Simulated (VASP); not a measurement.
Computed with PBEsol GGA, VASP's PBE PAW potentials (set 64) (plane waves; VASP 6.6.1).

The input files of a VASP run:

### INCAR
```
EDIFFG = -0.02
SIGMA = 0.05
LCHARG = F
ISIF = 3   # ions, shape and volume
ISMEAR = 0   # Gaussian
LASPH = T
IBRION = 2
NSW = 40
PSTRESS = 450
LREAL = F
ALGO = Normal   # blocked Davidson
LWAVE = F
LMAXMIX = 4   # l cut-off of mixed one-centre charges
NELM = 100   # most electronic steps
SYSTEM = SnO2
EDIFF = 1E-6
PREC = Accurate
GGA = PS   # PBEsol
ENCUT = 620   # plane-wave cut-off (eV)
```

KPOINTS:
```
Automatic mesh
0
Gamma
5 5 7
0 0 0
```

File POSCAR:
```
SnO2
1
    4.4678662893    -0.0000000000     0.0000000000
   -0.0000000000     4.4678662893     0.0000000000
    0.0000000000     0.0000000000     3.1219515561
Sn O
2 4
Direct
  0.0000000000   0.0000000000   0.0000000000
  0.5000000000   0.5000000000   0.5000000000
  0.3055092313   0.3055092313   0.0000000000
  0.8055092313   0.1944907687   0.5000000000
  0.1944907687   0.8055092313   0.5000000000
  0.6944907687   0.6944907687   0.0000000000
```

POTCAR, in this order: Sn_d O (PBE.64 set). Program: vasp_std.

Unless said otherwise, spin-orbit coupling is left out, though it shifts the bands of the heavy elements here.

### Question
Predict the energy per atom (σ→0, without the PV term), band gap (on the k-mesh).

### Answer

```json
{
  "energy per atom (σ→0)": "-6.391 eV/atom",
  "band gap (on the k-mesh)": "2.79 eV"
}
```

File OSZICAR:
```
...
DAV:   8    -0.383559931684E+02    0.44045E-01   -0.23524E-01  2134   0.702E+00    0.693E-01
DAV:   9    -0.383442019117E+02    0.11791E-01   -0.64063E-02  2484   0.482E+00    0.187E-01
DAV:  10    -0.383445420672E+02   -0.34016E-03   -0.45594E-03  1691   0.516E-01    0.959E-02
DAV:  11    -0.383445438497E+02   -0.17825E-05   -0.40200E-04  2187   0.171E-01    0.254E-02
DAV:  12    -0.383445442581E+02   -0.40836E-06   -0.23812E-05  2326   0.895E-02    0.728E-03
DAV:  13    -0.383445439230E+02    0.33503E-06   -0.10302E-05  1952   0.618E-02    0.430E-03
DAV:  14    -0.383445438309E+02    0.92088E-07   -0.37064E-06  1613   0.254E-02
   1 F= -.20840902E+02 E0= -.20840902E+02  d E =-.208409E+02
```

The compound is SnO2 in the rutile structure. It was relaxed first under an external pressure of 45 GPa. Symmetry holds it in rutile, though real SnO2 takes denser phases at this pressure. F and E0 in the last line of OSZICAR are enthalpies: they include the PV term.
